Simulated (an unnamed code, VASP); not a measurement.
# BaO (BaO, rock salt type, a = 5.778 A): VASP beside the unnamed code

Aim: how closely do two programs agree when they are given the same cell, functional and k mesh? The cell is generated by rule, not measured, and may not be a known phase. The cell is taken from a series of runs on this material, whose earlier steps may have relaxed, scaled, displaced or heated it; both programs get it as it stands.

Calculated with the unnamed code; plane waves, with VASP 6.6.1 beside it; PBE.

### Step 1. The structure

The structure is cubic, space group Fm-3m (No. 225). Conventional cell: a = 5.778 Å, b = 5.778 Å, c = 5.778 Å, α = 90.00°, β = 90.00°, γ = 90.00°. Nearest to Ba lie 6 O at 2.89 Å. Nearest to O lie 6 Ba at 2.89 Å. Farther neighbours and most contacts between anions are not listed.

### Step 2. The unnamed code: single point, PBE

The unnamed code runs on its default PAW (the set named soft_2) files.

With cell and atoms fixed, the geometry can't cause a difference; cores, projectors, grids and the points listed under the comparison can.

Contents of input.yaml:

```yaml
crystal:
  lattice:
    - [4.0856629817, 0.0, 0.0]
    - [0.0, 4.0856629817, 0.0]
    - [0.0, 0.0, 5.778]
  atoms:
    - { symbol: Ba, position: [0.0, 0.0, 0.0] }
    - { symbol: O, position: [0.5, 0.5, 0.0] }
    - { symbol: Ba, position: [0.5, 0.5, 0.5] }
    - { symbol: O, position: [0.0, 0.0, 0.5] }
kpoints:
  mp_grid: { grid: [6, 6, 6] }
hamiltonian:
  xc: pbe
scf:
  occupations: { method: fixed }
  convergence: { dr2_threshold: 1.0e-09 }
output:
  transmission:
    leads: [[0, 0]]
    kpoints: [[0, 0], [0.5, 0], [0.5, 0.5], [0.25, 0]]
    e_range: [-2.07, 6.9]
    de: 0.23
```

The run is started by

```console
$ dft run input.yaml --threads 2 --pin off --max-ram 4096MiB --backend cpu --events-out ev --progress --plain --runs-dir out
```

Numbers of over 12 decimals in the logs are rounded to 6 here.

The log of the run:

```text
Engine: dft, x86_64-unknown-linux-gnu
Pseudopotentials: kind: paw
Pseudopotential: Ba, paw, valence charge 10, recommended cutoff 420 eV (normal), Ba.paw
Pseudopotential: O, paw, valence charge 6, recommended cutoff 420 eV (normal), O.paw
Functional definition: PBE
  parameter kappa = 0.804
  parameter beta = 0.066725
  exchange = pbe_x(kappa = kappa, mu = beta*pi^2/3)
  correlation = pbe_c(beta = beta)
Crystal: 4 atoms, lattice volume = 96.450 Å³
Basis set: ecut = 420 eV, 1891 PW (Γ)
Bands: 20, of which v1, the nominal top of the filled ones, is band 16 counted from 1 (15 counted from 0)
Symmetry: 32 space group operations
Space group: Fm-3m (ITA 225), of the structure as read, at distance tolerance 4.6e-5 Å
k-points: 40 of 216
Non-local potential: Ba, projectors of the file, l = 0: 3, l = 1: 2, l = 2: 2, l = 3: 2
Non-local potential: O, projectors of the file, l = 0: 2, l = 1: 2, l = 2: 1
PAW form: soft (Blöchl's): semilocal exchange-correlation on the pseudo side does not see the compensation charge
PAW one-centre angular grid: Ba, 194 points (default); XC on 64 Gauss nodes
PAW one-centre angular grid: O, 110 points (default); XC on 64 Gauss nodes
Initial density: superposition of atomic densities (neutral atoms: chi_scale 0, normalization atom), corrected by the library's trained network
Initial wavefunctions: pseudopotential atomic-orbital guess
Functional: x = pbe(κ = 0.804, μ = 0.219515), c = pbe(β = 0.066725)
SCF iter   1: F=—  HF=-13038.893620 eV  |F-HF|=—  |Δ(HF+E_count)|=         —  Δρ=8.64e-4  dr2=7.51e-4  ethr=1.77e-3  ⟨swp⟩=5.2  Hψ=3684  notcnv=0  defer=66
preconditioner: auto → Resta (q_TF=auto, 2.270 Å⁻¹)  ε∞=3.9  [insulator: Δε(μ)=2.349 eV  Ē_g=11.755 eV  n_scr=20 (ndim 8)  ℏωp=20.0 eV  f_vac=0.002  ε∞_Penn≈3.9]
SCF iter   2: F=—  HF=-13038.893578 eV  |F-HF|=—  |Δ(HF+E_count)|=   4.21e-5  Δρ=4.38e-4  dr2=9.58e-5  ethr=2.35e-6  ⟨swp⟩=2.0  Hψ=1834  notcnv=0  defer=78
SCF iter   3: F=—  HF=-13038.893790 eV  |F-HF|=—  |Δ(HF+E_count)|=   2.12e-4  Δρ=2.21e-4  dr2=3.95e-5  ethr=2.99e-7  ⟨swp⟩=2.4  Hψ=1385  notcnv=0  defer=73
SCF iter   4: F=—  HF=-13038.893883 eV  |F-HF|=—  |Δ(HF+E_count)|=   9.29e-5  Δρ=1.10e-4  dr2=1.40e-5  ethr=1.23e-7  ⟨swp⟩=2.0  Hψ=1430  notcnv=0  defer=78
SCF iter   5: F=—  HF=-13038.893881 eV  |F-HF|=—  |Δ(HF+E_count)|=   1.36e-6  Δρ=1.33e-5  dr2=8.91e-8  ethr=4.39e-8  ⟨swp⟩=2.0  Hψ=1028  notcnv=0  defer=20
SCF iter   6: F=—  HF=-13038.893882 eV  |F-HF|=—  |Δ(HF+E_count)|=   9.47e-7  Δρ=3.43e-6  dr2=1.16e-8  ethr=2.78e-10  ⟨swp⟩=2.0  Hψ=1365  notcnv=0  defer=6
SCF iter   7: F=—  HF=-13038.893882 eV  |F-HF|=—  |Δ(HF+E_count)|=   8.93e-9  Δρ=1.54e-6  dr2=3.26e-9  ethr=3.64e-11  ⟨swp⟩=2.3  Hψ=1236  notcnv=0  defer=6
SCF iter   8: F=-13038.893882 eV  HF=-13038.893882 eV  |F-HF|=2.62e-10  |Δ(HF+E_count)|=  1.69e-10  Δρ=5.49e-7  dr2=4.28e-10  ethr=3.13e-12  ⟨swp⟩=4.9  Hψ=2899  notcnv=0
SCF 1 converged in 8 iterations: F = -13038.893882 eV  dr2 = 4.28e-10
  greatest PAW one-centre occupation: 0.955 electrons in one spin orbital (limit 2), on the Ba atom at site 2 (counted from 0), in its partial waves of l = 0
transmission: 8 of 32 steps passed
transmission: 16 of 32 steps passed
transmission: 24 of 32 steps passed
transmission: 32 of 32 steps passed
SCF converged after 8 iterations
Free energy (F): -13038.893882 eV
Harris-Foulkes:  -13038.893882 eV  (|F-HF|=2.62e-10)
Internal energy: -13038.893882 eV  (E = F + TS)
E sigma→0 (E₀):  -13038.893882 eV
Fermi energy:    6.996501 eV
--- Per-component energies (eV) ---
  E_band       = -77.415218
  E_kinetic    = 682.384789
  E_local      = -1231.798168  (includes V_loc(G=0)·N_el)
  E_nonlocal   = 209.190770
  E_hartree    = 432.595124
  E_xc         = -485.432676
  E_vxc        = -461.579231  (∫ρ·V_xc dr)
  E_paw        = -10765.986413  (= ΣΔE_a)
  E_vpaw       = -140.809042  (= ΣTr[D̂ρ^β])
  E_aug_tail   = 0.004698  (compensation charges beyond the density's cutoff)
  E_ewald      = -1879.852006
  E_smearing   = -0.000000  (= −TS)
  E_closure    = 0.000000  (closes the sum)
  Σ components = -13038.893882   (vs F -13038.893882, Δ=0.00e0)
--- Band table (eV; the first three rows and the last of 40) ---
  k-point 0: bands = [... 12 lower, 6.8588, 6.9560, 6.9560, 6.9965, 9.3680, 10.0669, 11.7411, 11.7411]
  k-point 1: bands = [... 12 lower, 6.8461, 6.8461, 6.9347, 6.9347, 9.4665, 10.3979, 11.4334, 11.9701]
  k-point 2: bands = [... 12 lower, 6.8297, 6.8297, 6.8854, 6.8854, 9.7574, 10.8211, 11.0328, 12.2313]
  k-point 39: bands = [... 12 lower, 6.8738, 6.8738, 6.8738, 6.8738, 11.5169, 11.5169, 11.5169, 11.5169]
--- Transmission ---
  basis      : 145 plane waves across, 8 finite elements along
  points     : 4, as listed
  energies   : 40 from -2.070000 to 6.900000 eV about the Fermi level, 0.230000 eV apart; the leads are filled to 1.185733 eV, and channels, transmission and decay are at 1.150000 eV
  crystal 0  : Ba2O2, at the sites [0, 0], period 5.7780 Å: whole cells are its period
    offset         : up to 0.0000 Å between an atom of the period and one for which it stands
    channels       : 0.000000e0 a spin
    conductance    : none, the energies end too early or step too widely for 300 K: set another output.transmission.e_range or a lower de, or, where they end at an eighth of basis.ecutwfc, a higher one
    slowest decay  : 0.2399 /Å at (0.0000, 0.0000)
```

Elapsed: 17 s, on 2 threads of Intel Xeon Platinum 8259CL at 2.50GHz (Skylake/Cascade Lake), shared host; peak memory 0.54 GiB.

### Step 3. VASP: single point, PBE

The same cell, functional and mesh now go to VASP, with its own data sets.

Lines of VASP's logs that name or quote its potential files are left out.

Contents of INCAR:

```
SYSTEM = BaO
ALGO     = Normal         ! electronic algorithm
EDIFF    = 1E-6           ! SCF threshold, eV
ENCUT    = 520            ! plane-wave cutoff, eV
GGA      = PE             ! functional
ISIF     = 2              ! what is computed and relaxed
ISMEAR   = 0              ! smearing method
LASPH    = .TRUE.         ! aspherical terms in the spheres
LCHARG   = .TRUE.         ! write CHGCAR
LELF     = .TRUE.         ! ELF
LREAL    = .FALSE.        ! projectors in reciprocal space
LVHAR    = .TRUE.       
LWAVE    = .FALSE.        ! write WAVECAR
NBANDS   = 24             ! bands
NELM     = 80             ! most SCF steps
PREC     = Accurate       ! precision mode
SIGMA    = 0.01           ! smearing width, eV
```

Contents of POSCAR:

```
BaO
1.0
    4.0856629817      0.0000000000      0.0000000000
    0.0000000000      4.0856629817      0.0000000000
    0.0000000000      0.0000000000      5.7780000000
Ba O
2 2
Direct
    0.0000000000      0.0000000000      0.0000000000
    0.5000000000      0.5000000000      0.5000000000
    0.5000000000      0.5000000000      0.0000000000
    0.0000000000      0.0000000000      0.5000000000
```

Contents of KPOINTS:

```
k-points
0
G
  6 6 6
  0 0 0
```

The projector-augmented-wave data sets are Ba_sv and O (PBE family, release 64).

The run is started by

```console
$ mpirun -np 1 vasp_std > vasp.out
```

The log of the run:

```text
[banner, memory and clock lines left out]
POSCAR found type information on POSCAR BaO
 POSCAR found :  2 types and       4 ions
 LDA part: xc-table for (Slater+PW92), standard interpolation
 POSCAR, INCAR and KPOINTS ok, starting setup
 FFT: planning ... GRIDC
 FFT: planning ... GRID_SOFT
 FFT: planning ... GRID
 WAVECAR not read
 entering main loop
N       E                     dE             d eps       ncg     rms          rms(c)
DAV:   1     0.201834891566E+03    0.20183E+03   -0.15292E+04  1920   0.122E+03
DAV:   2    -0.161726831439E+02   -0.21801E+03   -0.20356E+03  3000   0.244E+02
DAV:   3    -0.284664093905E+02   -0.12294E+02   -0.12173E+02  2616   0.604E+01
DAV:   4    -0.287206998175E+02   -0.25429E+00   -0.25421E+00  2664   0.791E+00
DAV:   5    -0.287237583029E+02   -0.30585E-02   -0.30580E-02  2504   0.810E-01    0.130E+01
DAV:   6    -0.239724886253E+02    0.47513E+01   -0.28269E+01  2320   0.255E+01    0.895E+00
DAV:   7    -0.235213432494E+02    0.45115E+00   -0.30042E+00  2272   0.895E+00    0.282E+00
DAV:   8    -0.234775944787E+02    0.43749E-01   -0.24821E-01  2152   0.348E+00    0.100E+00
DAV:   9    -0.234901672311E+02   -0.12573E-01   -0.31528E-02  2560   0.119E+00    0.296E-01
DAV:  10    -0.234937644817E+02   -0.35973E-02   -0.40202E-03  2040   0.410E-01    0.727E-02
DAV:  11    -0.234938331517E+02   -0.68670E-04   -0.66594E-04  2624   0.147E-01    0.172E-02
DAV:  12    -0.234938649114E+02   -0.31760E-04   -0.12406E-04  2176   0.627E-02    0.158E-02
DAV:  13    -0.234938627014E+02    0.22100E-05   -0.12896E-05  2432   0.203E-02    0.653E-03
DAV:  14    -0.234938634124E+02   -0.71100E-06   -0.10423E-06  1520   0.593E-03
   1 F= -.23493863E+02 E0= -.23493863E+02  d E =-.191683E-40
```

OUTCAR, selected parts (step 3):

```text
 ion  position               nearest neighbor table
   1  0.000  0.000  0.000-   4 2.89   4 2.89   3 2.89   3 2.89   3 2.89   3 2.89   2 4.09   2 4.09
                             2 4.09   2 4.09   2 4.09   2 4.09   2 4.09   2 4.09
   2  0.500  0.500  0.500-   3 2.89   3 2.89   4 2.89   4 2.89   4 2.89   4 2.89   1 4.09   1 4.09
                             1 4.09   1 4.09   1 4.09   1 4.09   1 4.09   1 4.09
   3  0.500  0.500  0.000-   2 2.89   2 2.89   1 2.89   1 2.89   1 2.89   1 2.89
   4  0.000  0.000  0.500-   1 2.89   1 2.89   2 2.89   2 2.89   2 2.89   2 2.89

   2 primitive cells build up your supercell.

   2 primitive cells build up your supercell.

----------------------------------------------------------------------------------------

  volume of cell :      48.2250

  direct lattice vectors                    reciprocal lattice vectors
    -2.042831491 -2.042831491 -2.889000000    -0.244758318  0.000000000 -0.173070267
     2.042831491 -2.042831491 -2.889000000     0.244758318  0.000000000 -0.173070267
     0.000000000 -4.085662982 -0.000000000     0.000000000 -0.244758318  0.173070267

 Following reciprocal coordinates:
            Coordinates               Weight
  0.000000  0.000000  0.000000      1.000000
  0.166667  0.000000  0.000000      4.000000
  0.333333  0.000000  0.000000      4.000000
  0.500000  0.000000  0.000000      2.000000
  0.166667  0.166667  0.000000      4.000000
  0.333333  0.166667  0.000000      8.000000
  0.500000  0.166667  0.000000      4.000000
  0.333333  0.333333  0.000000      4.000000
[...]
10      -9.7116      2.00000
     11       0.0399      2.00000
     12       0.0954      2.00000
     13       0.6238      2.00000
     14       0.6978      2.00000
     15       0.7374      2.00000
     16       0.7391      2.00000
     17       4.7847      0.00000
     18       5.7451      0.00000
     19       5.9726      0.00000
     20       6.2504      0.00000
     21       7.5836      0.00000
     22       7.6610      0.00000
     23       7.7986      0.00000
     24       8.9785      0.00000

 k-point    17 :       0.5000    0.1667    0.1667
  band No.  band energies     occupation
      1     -24.7641      2.00000
      2     -24.7641      2.00000
      3     -13.8978      2.00000
      4     -13.8978      2.00000
      5     -10.0469      2.00000
      6     -10.0469      2.00000
      7      -9.9945      2.00000
      8      -9.9945      2.00000
      9      -9.7637      2.00000
     10      -9.7637      2.00000
     11       0.1280      2.00000
     12       0.1280      2.00000
     13       0.3852      2.00000
     14       0.3852      2.00000
     15       0.6865      2.00000
     16       0.6865      2.00000
     17       5.0483      0.00000
     18       5.0483      0.00000
     19       6.8233      0.00000
     20       6.8233      0.00000
     21       7.9371      0.00000
     22       7.9371      0.00000
     23       8.3820      0.00000
     24       8.3820      0.00000

 k-point    18 :       0.3333    0.3333    0.1667
  band No.  band energies     occupation
      1     -24.7746      2.00000
      2     -24.7332      2.00000
      3     -13.8016      2.00000
      4     -13.7926      2.00000
      5     -10.4608      2.00000
      6     -10.1353      2.00000
      7     -10.0897      2.00000
      8      -9.9699      2.00000
      9      -9.8624      2.00000
     10      -9.8054      2.00000
     11       0.3424      2.00000
     12       0.3666      2.00000
     13       0.7593      2.00000
     14       0.7598      2.00000
     15       0.9781      2.00000
     16       0.9849      2.00000
     17       4.0921      0.00000
     18       4.7460      0.00000
     19       6.5256      0.00000
     20       6.9567      0.00000
     21       7.4412      0.00000
     22       8.1753      0.00000
     23       8.6560      0.00000
     24       9.1311      0.00000

 k-point    19 :       0.5000    0.3333    0.1667
  band No.  band energies     occupation
      1     -24.7425      2.00000
      2     -24.7425      2.00000
      3     -13.7688      2.00000
      4     -13.7688      2.00000
      5     -10.4281      2.00000
      6     -10.4281      2.00000
      7      -9.9675      2.00000
      8      -9.9675      2.00000
      9      -9.9524      2.00000
     10      -9.9524      2.00000
     11       0.6981      2.00000
     12       0.6981      2.00000
     13       0.8172      2.00000
     14       0.8172      2.00000
     15       0.8390      2.00000
     16       0.8390      2.00000
     17       4.0810      0.00000
     18       4.0810      0.00000
     19       7.0317      0.00000
     20       7.0317      0.00000
     21       8.0310      0.00000
     22       8.0310      0.00000
     23       9.1128      0.00000
     24       9.1128      0.00000

 [... further k-points ...]

------------------------ aborting loop because EDIFF is reached ----------------------------------------

  FORCE on cell =-STRESS in cart. coord.  units (eV):
  Direction    XX          YY          ZZ          XY          YZ          ZX
  --------------------------------------------------------------------------------------
  augment    -4.60027    -4.60027    -4.60150    -0.00000    -0.00000     0.00000
  -------------------------------------------------------------------------------------
  Total       -2.8975455     -2.8975455     -2.8987986      0.0000000      0.0000000      0.0000000
  in kB      -48.1324792    -48.1324792    -48.1532945      0.0000000      0.0000000      0.0000000
  external PRESSURE =     -48.1394176 kB  Pullay stress =       0.0000000 kB

 VOLUME and BASIS-vectors are now :
 -----------------------------------------------------------------------------
  energy-cutoff  :      520.00
  volume of cell :       96.45
      direct lattice vectors                 reciprocal lattice vectors
     4.085662982  0.000000000  0.000000000     0.244758318  0.000000000  0.000000000
     0.000000000  4.085662982  0.000000000     0.000000000  0.244758318  0.000000000
     0.000000000  0.000000000  5.778000000     0.000000000  0.000000000  0.173070267

 POSITION                                       TOTAL-FORCE (eV/Angst)
 -----------------------------------------------------------------------------------
      0.00000      0.00000      0.00000        -0.000000     -0.000000     -0.000000
      2.04283      2.04283      2.88900        -0.000000     -0.000000      0.000000
      2.04283      2.04283      0.00000         0.000000      0.000000     -0.000000
      0.00000      0.00000      2.88900        -0.000000     -0.000000     -0.000000
 -----------------------------------------------------------------------------------
    total drift:                                0.000000      0.000000     -0.000000

  FREE ENERGIE OF THE ION-ELECTRON SYSTEM (eV)
  ---------------------------------------------------
  free  energy   TOTEN  =       -23.4938634124 eV

  energy  without entropy=      -23.4938634124  energy(sigma->0) =      -23.49386341

[... 5 further parts left out ...]
```

The run ends at a pressure of -4.81 GPa.

### Step 4. Comparison

Known differences besides the potentials themselves: fixed occupations in the unnamed code, narrow Gaussian smearing in VASP; the cutoff is 420 eV in the unnamed code and 520 eV in VASP. Total energies have different zeros and are not compared.

Both answers:

```tsv
quantity	unnamed code	VASP	difference
gap on the k mesh (eV)	2.371	2.311	+0.061
```

A gap on the mesh is an upper bound, since the band edges may lie between its points.

### Step 5. What came out

| Quantity | Value |
| --- | --- |
| difference in gap on the k mesh (single point, PBE) | 0.061 eV |

The difference in gap on the k mesh is 0.061 eV (single point, PBE), within the 0.08 eV picked in this series as the mark of a large difference. How closely two codes agree says nothing of how well the functional describes the real material.

[Lines on the potential files, build, host, timing and source positions are cut from VASP's logs without a mark.]

[Logs are printed without paths, hosts, clocks, repeated set-up lines and the standing remarks that a program may print on its own settings, such as how far it seeks lower states.]

[Hosts, paths, dates, database ids (printed as entryN), source tags and the programs' standing remarks are cut or masked in the printed files.]

[VASP runs that did not converge can be left out without a line of their own.]
